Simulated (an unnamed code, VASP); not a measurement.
# Ir (Ir wire along [110], 9 atoms a period): VASP beside the unnamed code

Aim: how closely do two programs agree when they are given the same cell, functional and k mesh? Of the first pair: The structure shown is the start of the unnamed-code relaxation below; VASP solves that cell, so the two are compared at the walk's first step.

Calculated with the unnamed code; plane waves, with VASP 6.6.1 beside it; PBE.

## (1) The starting structure

The cell holds 9 atoms: 9 Ir. Its edges and angles: a = 14.540 Å, b = 12.273 Å, c = 2.737 Å, α = 90.0°, β = 90.0°, γ = 90.0°. Vacuum lies along a and b. The structure's axis is c.

## (2) the unnamed code: relaxation, PBE

The unnamed code runs on its PAW soft_1 files.

The two programs are compared at the cell with which this relaxation starts, whose forces are those of its first step.

Contents of input.yaml:

```yaml
crystal:
  lattice:
    - [14.54, 0.0, 0.0]
    - [0.0, 12.273, 0.0]
    - [0.0, 0.0, 2.7365032432]
  atoms:
    - { symbol: Ir, position: [0.233837689, 0.500000264, 0.0] }
    - { symbol: Ir, position: [0.5, 0.277030881, 0.0] }
    - { symbol: Ir, position: [0.5, 0.500000264, 0.0] }
    - { symbol: Ir, position: [0.766162311, 0.500000264, 0.0] }
    - { symbol: Ir, position: [0.366918845, 0.388515573, 0.5] }
    - { symbol: Ir, position: [0.366918845, 0.611484956, 0.5] }
    - { symbol: Ir, position: [0.633081155, 0.388515573, 0.5] }
    - { symbol: Ir, position: [0.633081155, 0.611484956, 0.5] }
    - { symbol: Ir, position: [0.5, 0.722969648, 0.0] }
kpoints:
  mp_grid: { grid: [1, 1, 30] }
scf:
  occupations: { method: fermi_dirac, width: 0.05 }
hamiltonian:
  xc: pbe
  pseudopotentials: { kind: paw, paw: { folder: soft_1 } }
relax:
  cell: { fix: [a, b, alpha, beta, gamma] }
  max_steps: 45
  f_tol: 0.03
```

Command:

```bash
$ dft run input.yaml --threads 4 --pin off --max-ram 16384MiB --backend cpu --events-out ev --progress --plain --runs-dir out
```

Numbers of over 12 decimals in the logs are rounded to 6 here.

Output:

```text
Engine: dft, aarch64-unknown-linux-gnu
Pseudopotentials: kind: paw
Pseudopotential: Ir, paw, valence charge 17, recommended cutoff 420 eV (normal), soft_1/Ir.paw
Functional definition: PBE
  parameter kappa = 0.804
  parameter beta = 0.066725
  exchange = pbe_x(kappa = kappa, mu = beta*pi^2/3)
  correlation = pbe_c(beta = beta)
Crystal: 9 atoms, lattice volume = 488.327 Å³
Basis set: ecut = 420 eV, 9557 PW (Γ), exchange–correlation on 200×180×40 points (8 copies of the dense FFT grid, shifted against one another)
Bands: 92, of which v1, the nominal top of the filled ones, is band 77 counted from 1 (76 counted from 0)
Symmetry: 8 space group operations
Space group: Pmmm (ITA 47), of the structure as read, at distance tolerance 7.9e-5 Å
k-points: 16 of 30
Non-local potential: Ir, projectors of the file, l = 0: 3, l = 1: 2, l = 2: 2, l = 3: 1
PAW form: soft (Blöchl's): semilocal exchange-correlation on the pseudo side does not see the compensation charge
PAW one-centre angular grid: Ir, 590 points (default); XC on 64 Gauss nodes
Initial density: superposition of atomic densities (neutral atoms: chi_scale 0, normalization atom)
Initial wavefunctions: pseudopotential atomic-orbital guess
Functional: x = pbe(κ = 0.804, μ = 0.219515), c = pbe(β = 0.066725)
SCF iter   1: F=—  HF=-107421.133264 eV  |F-HF|=—  |Δ(HF+E_count)|=         —  Δρ=2.93e-2  dr2=9.05e0  ethr=3.10e-3  ⟨swp⟩=8.3  Hψ=6347  notcnv=0  defer=4
preconditioner: auto → LDOS  [metal: Δε(μ)=0.007 eV  Ē_g=5.141 eV  σ=0.050 eV  W_gap=0.03  n_scr=74 (ndim 8)  ℏωp=15.1 eV  f_vac=0.594  D(μ)=16.29/eV (n_scr^D=108)  β→1.0]
SCF iter   2: F=—  HF=-107421.497183 eV  |F-HF|=—  |Δ(HF+E_count)|=   3.64e-1  Δρ=2.99e-2  dr2=1.19e1  ethr=3.10e-3  ⟨swp⟩=3.9  Hψ=3845  notcnv=0  defer=24
SCF iter   3: F=—  HF=-107419.193590 eV  |F-HF|=—  |Δ(HF+E_count)|=    2.30e0  Δρ=4.40e-3  dr2=1.18e-1  ethr=3.10e-3  ⟨swp⟩=3.2  Hψ=2799  notcnv=0  defer=31
SCF iter   4: F=—  HF=-107419.175968 eV  |F-HF|=—  |Δ(HF+E_count)|=   1.76e-2  Δρ=2.01e-3  dr2=1.67e-2  ethr=7.71e-5  ⟨swp⟩=2.7  Hψ=3477  notcnv=0  defer=31
SCF iter   5: F=—  HF=-107419.176737 eV  |F-HF|=—  |Δ(HF+E_count)|=   7.70e-4  Δρ=7.99e-4  dr2=5.30e-3  ethr=1.09e-5  ⟨swp⟩=2.8  Hψ=2855  notcnv=0  defer=31
SCF iter   6: F=—  HF=-107419.176694 eV  |F-HF|=—  |Δ(HF+E_count)|=   4.32e-5  Δρ=3.62e-4  dr2=1.34e-3  ethr=3.47e-6  ⟨swp⟩=2.0  Hψ=2077  notcnv=0  defer=31
SCF iter   7: F=—  HF=-107419.176586 eV  |F-HF|=—  |Δ(HF+E_count)|=   1.08e-4  Δρ=1.19e-4  dr2=2.14e-4  ethr=8.75e-7  ⟨swp⟩=2.0  Hψ=2072  notcnv=0  defer=31
SCF iter   8: F=—  HF=-107419.176563 eV  |F-HF|=—  |Δ(HF+E_count)|=   2.31e-5  Δρ=4.94e-5  dr2=2.80e-5  ethr=1.40e-7  ⟨swp⟩=2.2  Hψ=2119  notcnv=0  defer=31
SCF iter   9: F=—  HF=-107419.176328 eV  |F-HF|=—  |Δ(HF+E_count)|=   2.35e-4  Δρ=1.52e-5  dr2=2.09e-6  ethr=1.83e-8  ⟨swp⟩=2.1  Hψ=2102  notcnv=0  defer=31
SCF iter  10: F=—  HF=-107419.176329 eV  |F-HF|=—  |Δ(HF+E_count)|=   5.27e-7  Δρ=6.75e-6  dr2=5.97e-7  ethr=1.37e-9  ⟨swp⟩=2.0  Hψ=2100  notcnv=0  defer=31
SCF iter  11: F=-107419.176329 eV  HF=-107419.176329 eV  |F-HF|=1.61e-8  |Δ(HF+E_count)|=   1.90e-8  Δρ=2.39e-6  dr2=3.80e-8  ethr=6.54e-11  ⟨swp⟩=3.9  Hψ=6299  notcnv=0
SCF 1 converged in 11 iterations: F = -107419.176329 eV  dr2 = 3.80e-8
  greatest PAW one-centre occupation: 1.000 electrons in one spin orbital (limit 2), on the Ir atom at site 2 (counted from 0), in its partial waves of l = 0
relax step   1: F+E_penalty+E_count = -107419.17632855 eV  Δ(F+E_penalty+E_count) = +0.000e0 eV  max|allowed force component| = 2.590e0 eV/Å  Δτ_max = 0.0000 Å  P = -6.216 GPa  Ω = 488.327 Å³  fix = [a, b, alpha, beta, gamma]  reactions: a -6.937, b -4.099 GPa  (11 SCF iters, dr2 threshold 1.00e-7 eV, accepted)
[...]
relax step   3: F+E_penalty+E_count = -107420.45159718 eV  Δ(F+E_penalty+E_count) = -9.204e-2 eV  max|allowed force component| = 1.669e-1 eV/Å  Δτ_max = 0.0742 Å  P = +0.027 GPa  Ω = 475.843 Å³  energy of the carried Pulay correction = +1.561e-3 eV  fix = [a, b, alpha, beta, gamma]  reactions: a +0.024, b +0.295 GPa  (8 SCF iters, dr2 threshold 9.00e-7 eV, accepted)
[...]
relax step   4: F+E_penalty+E_count = -107420.45759341 eV  Δ(F+E_penalty+E_count) = -5.996e-3 eV  max|allowed force component| = 2.871e-2 eV/Å  Δτ_max = 0.0154 Å  P = +0.000 GPa  Ω = 474.944 Å³  energy of the carried Pulay correction = +1.676e-3 eV  fix = [a, b, alpha, beta, gamma]  reactions: a -0.045, b +0.064 GPa  (7 SCF iters, dr2 threshold 9.00e-7 eV, accepted)
[...]
relax step   5: F+E_penalty+E_count = -107420.45538353 eV  Δ(F+E_penalty+E_count) = +2.210e-3 eV  max|allowed force component| = 2.885e-2 eV/Å  Δτ_max = 0.0000 Å  P = +0.006 GPa  Ω = 474.944 Å³  fix = [a, b, alpha, beta, gamma]  reactions: a -0.039, b +0.067 GPa  stress off target by 9.95e-3 GPa on what of the cell is left free  SCF on the basis re-selected at this cell (its energy is not comparable with the rows above)  (7 SCF iters)
basis re-selected at this cell: Δ(F+E_penalty+E_count) = +2.210e-3 eV, ΔP = +0.006 GPa vs the last step (what re-selecting the basis moved, of the pressure what is left beyond the Pulay correction that the steps carried, after the strain that the cell walked since its last selection, with what the two solves' SCF thresholds leave and, on support functions, any second-order correction that the steps lacked; it is no measure of the basis error at this ecutwfc). The dense FFT grid was sized anew with the basis: this SCF ran on 100×90×18 points, the steps before it on 100×90×20, so part of this shift can come from that change (see relax.cell in the input reference). [rest of the remark cut]
SCF converged after 7 iterations
Free energy (F): -107420.455384 eV
Harris-Foulkes:  -107420.455384 eV  (|F-HF|=1.31e-10)
Internal energy: -107420.337632 eV  (E = F + TS)
E sigma→0 (E₀):  -107420.396508 eV
Entropy (-TS):   -0.117752 eV (-13.084 meV/atom)
Fermi energy:    3.156326 eV
--- Per-component energies (eV) ---
  E_band       = -4116.020585
  E_kinetic    = 4852.347171
  E_local      = -96550.544564  (includes V_loc(G=0)·N_el)
  E_nonlocal   = 1716.817333
  E_hartree    = 45343.751057
  E_xc         = -2059.846391
  E_vxc        = -2292.732789  (∫ρ·V_xc dr)
  E_paw        = -83389.159849  (= ΣΔE_a)
  E_vpaw       = -2529.413595  (= ΣTr[D̂ρ^β])
  E_aug_tail   = 0.003179  (compensation charges beyond the density's cutoff)
  E_ewald      = 22666.294433
  E_smearing   = -0.117752  (= −TS)
  E_closure    = -0.000000  (closes the sum)
  Σ components = -107420.455384   (vs F -107420.455384, Δ=0.00e0)
--- Forces (eV/Å), atoms counted from 1 ---
  atom   1  Ir    -0.01001092    -0.00000000     0.00000000
  atom   2  Ir     0.00000000    -0.02884587     0.00000000
  atom   3  Ir    -0.00000000     0.00000000     0.00000000
  atom   4  Ir     0.01001092     0.00000000    -0.00000000
  atom   5  Ir     0.02097246    -0.00216330    -0.00000000
  atom   6  Ir     0.02097246     0.00216330    -0.00000000
  atom   7  Ir    -0.02097246    -0.00216330     0.00000000
  atom   8  Ir    -0.02097246     0.00216330     0.00000000
  atom   9  Ir     0.00000000     0.02884587    -0.00000000
  max |Σ_I F_I| component: 3.47e-18 eV/Å
--- Stress (GPa, compression-positive) ---
       -0.038668      -0.000000       0.000000
       -0.000000       0.066550      -0.000000
        0.000000      -0.000000      -0.009949
  P = ⅓ Tr σ = 0.0060 GPa (0.060 kbar)
--- Relaxed structure (4 steps of the walk, 4 accepted, 1 SCFs on fresh bases) ---
  F+E_penalty+E_count = -107420.45538353 eV   max|allowed force component| = 2.885e-2 eV/Å   (the final SCF, on the basis selected at the relaxed cell)
  cell:  # Å, volume = 474.9445 Å³
    - [14.54, 0.0, 0.0]
    - [0.0, 12.273, 0.0]
    - [0.0, 0.0, 2.661508]
  atoms:
    - { symbol: Ir, position: [0.252858, 0.5, 0.0] }
    - { symbol: Ir, position: [0.500000, 0.282502, 0.0] }
    - { symbol: Ir, position: [0.500000, 0.5, 0.0] }
    - { symbol: Ir, position: [0.747142, 0.5, 0.0] }
    - { symbol: Ir, position: [0.371315, 0.384849, 0.5] }
    - { symbol: Ir, position: [0.371315, 0.615151, 0.5] }
    - { symbol: Ir, position: [0.628685, 0.384849, 0.5] }
    - { symbol: Ir, position: [0.628685, 0.615151, 0.5] }
    - { symbol: Ir, position: [0.500000, 0.717498, 0.0] }
```

The job ended after 75 s (4 threads of Arm Neoverse V1, shared host; peak memory 1.4 GiB).

The column dr2 measures how far the density is from self-consistency, as an energy; F and HF (Harris–Foulkes) agree once it is small.

## (3) VASP: single point, PBE, start cell, pair 1

The same cell, functional, mesh and smearing now go to VASP, with its own data sets.

Lines of VASP's logs that name or quote its potential files are left out.

Contents of INCAR:

```
SYSTEM = Ir
PREC = Accurate
ENCUT = 400
EDIFF = 1E-06
NELM = 120
ISMEAR = -1
SIGMA = 0.05
LREAL = .FALSE.
ALGO = Normal
GGA = PE
NBANDS = 50
LASPH = .TRUE.
LORBIT = 11
LWAVE = .FALSE.
LCHARG = .FALSE.
ISIF = 2
GGA_COMPAT = .FALSE.
KPAR = 2
```

Contents of POSCAR:

```
Ir
1.0
   14.5400000000      0.0000000000      0.0000000000
    0.0000000000     12.2730000000      0.0000000000
    0.0000000000      0.0000000000      2.7365030000
Ir
9
Direct
    0.2338376891      0.5000000000      0.0000000000
    0.5000000000      0.2770306364      0.0000000000
    0.5000000000      0.5000000000      0.0000000000
    0.7661623109      0.5000000000      0.0000000000
    0.3669188446      0.3885152774      0.5000000000
    0.3669188446      0.6114847226      0.5000000000
    0.6330811554      0.3885152774      0.5000000000
    0.6330811554      0.6114847226      0.5000000000
    0.5000000000      0.7229693636      0.0000000000
```

Contents of KPOINTS:

```
Automatic mesh
0
Gamma
1 1 30
0 0 0
```

PAW data sets: Ir (PBE family, release 64).

Command:

```bash
$ mpirun -np 2 vasp_std
```

Output:

```text
[banner, memory and clock lines left out]
running    2 mpi-ranks, on    1 nodes
 distrk:  each k-point on    1 cores,    2 groups
 distr:  one band on    1 cores,    1 groups

 POSCAR found type information on POSCAR Ir
 POSCAR found :  1 types and       9 ions
 LDA part: xc-table for (Slater+PW92), standard interpolation
 POSCAR, INCAR and KPOINTS ok, starting setup
 FFT: planning ... GRIDC
 FFT: planning ... GRID_SOFT
 FFT: planning ... GRID
 WAVECAR not read
 entering main loop
       N       E                     dE             d eps       ncg     rms          rms(c)
DAV:   1     0.594947481042E+03    0.59495E+03   -0.26580E+04  1600   0.107E+03
DAV:   2     0.656143831816E+01   -0.58839E+03   -0.54238E+03  1752   0.354E+02
DAV:   3    -0.657699727019E+02   -0.72331E+02   -0.65605E+02  2158   0.103E+02
DAV:   4    -0.716744559733E+02   -0.59045E+01   -0.54638E+01  2344   0.290E+01
DAV:   5    -0.720586323874E+02   -0.38418E+00   -0.35939E+00  2366   0.526E+00    0.305E+01
DAV:   6    -0.693022444900E+02    0.27564E+01   -0.18837E+01  2390   0.267E+01    0.207E+01
DAV:   7    -0.787488027503E+02   -0.94466E+01   -0.75411E+01  2876   0.564E+01    0.292E+01
DAV:   8    -0.701600406135E+02    0.85888E+01   -0.17958E+01  2996   0.331E+01    0.135E+01
DAV:   9    -0.691782712377E+02    0.98177E+00   -0.21101E+01  2670   0.305E+01    0.123E+01
DAV:  10    -0.675801484399E+02    0.15981E+01   -0.77423E+00  2822   0.158E+01    0.492E+00
DAV:  11    -0.674963384757E+02    0.83810E-01   -0.12790E+00  2702   0.810E+00    0.279E+00
DAV:  12    -0.674726714903E+02    0.23667E-01   -0.18721E-01  2600   0.304E+00    0.190E+00
DAV:  13    -0.674460044940E+02    0.26667E-01   -0.35578E-02  2692   0.131E+00    0.106E+00
DAV:  14    -0.674351915364E+02    0.10813E-01   -0.20270E-02  2708   0.908E-01    0.334E-01
[...]
DAV:  20    -0.674343285679E+02   -0.19264E-04   -0.65051E-06  1770   0.187E-02    0.785E-03
DAV:  21    -0.674343518359E+02   -0.23268E-04   -0.29816E-06  1328   0.748E-03    0.393E-03
DAV:  22    -0.674343793554E+02   -0.27520E-04   -0.20731E-06  1246   0.584E-03    0.351E-03
DAV:  23    -0.674343882505E+02   -0.88951E-05   -0.41655E-07   984   0.452E-03    0.250E-03
DAV:  24    -0.674344001338E+02   -0.11883E-04   -0.66331E-07  1032   0.234E-03    0.193E-03
DAV:  25    -0.674344046373E+02   -0.45035E-05   -0.25333E-07   954   0.276E-03    0.813E-04
DAV:  26    -0.674344065400E+02   -0.19027E-05   -0.20325E-07   926   0.127E-03    0.539E-04
DAV:  27    -0.674344067226E+02   -0.18264E-06   -0.56465E-08   908   0.961E-04
   1 F= -.67434407E+02 E0= -.67360640E+02  d E =-.147533E+00
```

OUTCAR, selected parts (step 3):

```text
ion  position               nearest neighbor table
   1  0.234  0.500  0.000-   5 2.74   6 2.74   5 2.74   6 2.74
   2  0.500  0.277  0.000-   5 2.74   7 2.74   5 2.74   7 2.74   3 2.74
   3  0.500  0.500  0.000-   2 2.74   9 2.74   6 2.74   7 2.74   8 2.74   5 2.74   5 2.74   6 2.74
                             7 2.74   8 2.74
   4  0.766  0.500  0.000-   7 2.74   8 2.74   7 2.74   8 2.74
   5  0.367  0.389  0.500-   2 2.74   2 2.74   3 2.74   3 2.74   1 2.74   1 2.74   6 2.74
   6  0.367  0.611  0.500-   9 2.74   9 2.74   3 2.74   3 2.74   1 2.74   1 2.74   5 2.74
   7  0.633  0.389  0.500-   2 2.74   2 2.74   3 2.74   3 2.74   4 2.74   4 2.74   8 2.74
   8  0.633  0.611  0.500-   9 2.74   9 2.74   3 2.74   3 2.74   4 2.74   4 2.74   7 2.74
   9  0.500  0.723  0.000-   6 2.74   8 2.74   6 2.74   8 2.74   3 2.74

  LATTYP: Found a simple orthorhombic cell.
 ALAT       =     2.7365030000
 B/A-ratio  =     4.4849210836
 C/A-ratio  =     5.3133506523

 Subroutine GETGRP returns: Found  8 space group operations
 (whereof  8 operations were pure point group operations)

The static configuration has the point symmetry D_2h.

 Found     16 irreducible k-points:

   k-points           NKPTS =     16   k-points in BZ     NKDIM =     16   number of bands    NBANDS=     50

   dimension x,y,z NGX =    96 NGY =   80 NGZ =   18
   dimension x,y,z NGXF=   192 NGYF=  160 NGZF=   36

   ENCUT  =  400.0 eV  29.40 Ry    5.42 a.u.  23.71 20.01  4.46*2*pi/ulx,y,z

   NELECT =      81.0000    total number of electrons

 k-points in reciprocal lattice and weights: Automatic mesh
   0.00000000  0.00000000  0.00000000       0.033
   0.00000000  0.00000000  0.03333333       0.067
   0.00000000  0.00000000  0.06666667       0.067
   0.00000000  0.00000000  0.10000000       0.067
   0.00000000  0.00000000  0.13333333       0.067
   0.00000000  0.00000000  0.16666667       0.067
   0.00000000  0.00000000  0.20000000       0.067
   0.00000000  0.00000000  0.23333333       0.067
   0.00000000  0.00000000  0.26666667       0.067
[...]
0.00000000  0.00000000  0.46666667       0.067
   0.00000000  0.00000000  0.50000000       0.033

 average (electrostatic) potential at core
       1 -59.1114       2 -59.4455       3 -60.3855       4 -59.1114       5 -59.7721
       6 -59.7721       7 -59.7721       8 -59.7721       9 -59.4455

 E-fermi :  -1.1330

 k-point     1 :       0.0000    0.0000    0.0000
  band No.  band energies     occupation
    ...
     40      -1.4015      1.99072
     41      -1.3926      1.98892
     42      -1.3747      1.98420
     43      -1.1087      0.76117
     44      -1.0841      0.54606
     45      -1.0131      0.16652
     46      -0.7826      0.00181
     47      -0.6439      0.00011
     48      -0.4945      0.00001
     49      -0.1990      0.00000
    ...

 k-point     2 :       0.0000    0.0000    0.0333
  band No.  band energies     occupation
    ...
     39      -1.5801      1.99974
     40      -1.5199      1.99913
     41      -1.3204      1.95388
     42      -1.3168      1.95060
     43      -1.1140      0.81220
     44      -0.9123      0.02390
     45      -0.8890      0.01506
     46      -0.7076      0.00040
     47      -0.6864      0.00026
     48      -0.5793      0.00003
    ...

 k-point     3 :       0.0000    0.0000    0.0667
  band No.  band energies     occupation
    ...
     38      -1.7317      1.99999
     39      -1.7263      1.99999
     40      -1.6190      1.99988
     41      -1.2653      1.86749
     42      -1.2253      1.72707
     43      -1.0210      0.19231
     44      -0.8527      0.00732
     45      -0.8046      0.00280
     46      -0.7029      0.00037
     47      -0.6748      0.00021
    ...

  Total      -20.6857855    -12.1734672    -22.6734637      0.0000000      0.0000000      0.0000000
  in kB      -67.8690125    -39.9405282    -74.3904836      0.0000000      0.0000000      0.0000000
  external PRESSURE =     -60.7333415 kB  Pullay stress =       0.0000000 kB

  energy-cutoff  :      400.00
  volume of cell :      488.33
      direct lattice vectors                 reciprocal lattice vectors
    14.540000000  0.000000000  0.000000000     0.068775791  0.000000000  0.000000000
     0.000000000 12.273000000  0.000000000     0.000000000  0.081479671  0.000000000
     0.000000000  0.000000000  2.736503000     0.000000000  0.000000000  0.365429894

 POSITION                                       TOTAL-FORCE (eV/Angst)
 -----------------------------------------------------------------------------------
      3.40000      6.13650      0.00000         2.554659     -0.000000     -0.000000
      7.27000      3.40000      0.00000         0.000000      2.040773      0.000000
      7.27000      6.13650      0.00000         0.000000      0.000000     -0.000000
     11.14000      6.13650      0.00000        -2.554659      0.000000     -0.000000
      5.33500      4.76825      1.36825         0.115579      0.198544     -0.000000
      5.33500      7.50475      1.36825         0.115579     -0.198544     -0.000000
      9.20500      4.76825      1.36825        -0.115579      0.198544     -0.000000
      9.20500      7.50475      1.36825        -0.115579     -0.198544      0.000000
      7.27000      8.87300      0.00000         0.000000     -2.040773      0.000000
 -----------------------------------------------------------------------------------
    total drift:                                0.000000      0.000000     -0.000000

  FREE ENERGIE OF THE ION-ELECTRON SYSTEM (eV)
  ---------------------------------------------------
  free  energy   TOTEN  =       -67.4344067226 eV

  energy  without entropy=      -67.2868739978  energy(sigma->0) =      -67.36064036

 total charge
# of ion       s       p       d       tot
------------------------------------------
    1        0.633   0.344   6.927   7.904
    2        0.642   0.409   6.897   7.948
    3        0.637   0.674   6.889   8.201
    4        0.633   0.344   6.927   7.904
    5        0.640   0.532   6.864   8.037
    6        0.640   0.532   6.864   8.037
    7        0.640   0.532   6.864   8.037
    8        0.640   0.532   6.864   8.037
    9        0.642   0.409   6.897   7.948
--------------------------------------------------
tot          5.749   4.310  61.994  72.054

[... 3 further parts left out ...]
```

## (4) Differences

Known differences besides the potentials themselves: the data sets hold 153 valence electrons in the unnamed code (on its PAW soft_1 files) and 81 in VASP; the cutoff is 420 eV in the unnamed code and 400 eV in VASP. Total energies have different zeros and are not compared.

Forces (eV/Å; atoms numbered as in POSCAR):

| atom | unnamed code x, y, z | VASP x, y, z |
| --- | --- | --- |
| Ir1 | 2.590, 0.000, 0.000 | 2.555, 0.000, 0.000 |
| Ir2 | 0.000, 2.080, 0.000 | 0.000, 2.041, 0.000 |
| Ir3 | 0.000, 0.000, 0.000 | 0.000, 0.000, 0.000 |
| Ir4 | -2.590, 0.000, 0.000 | -2.555, 0.000, 0.000 |
| Ir5 | 0.140, 0.219, 0.000 | 0.116, 0.199, 0.000 |
| Ir6 | 0.140, -0.219, 0.000 | 0.116, -0.199, 0.000 |
| Ir7 | -0.140, 0.219, 0.000 | -0.116, 0.199, 0.000 |
| Ir8 | -0.140, -0.219, 0.000 | -0.116, -0.199, 0.000 |
| Ir9 | 0.000, -2.080, 0.000 | 0.000, -2.041, 0.000 |

The forces differ by 19 meV/Å r.m.s., which is 2.1 % of the r.m.s. force of 0.894 eV/Å (both taken over all components).

(Part 1 of 2 ends here.)

[Lines on the potential files, build, host, timing and source positions are cut from VASP's logs without a mark.]

[Logs are printed without paths, hosts, clocks, repeated set-up lines and the standing remarks that a program may print on its own settings, such as how far it seeks lower states.]

[Hosts, paths, dates, database ids (printed as entryN), source tags and the programs' standing remarks are cut or masked in the printed files.]

[VASP runs that did not converge can be left out without a line of their own.]
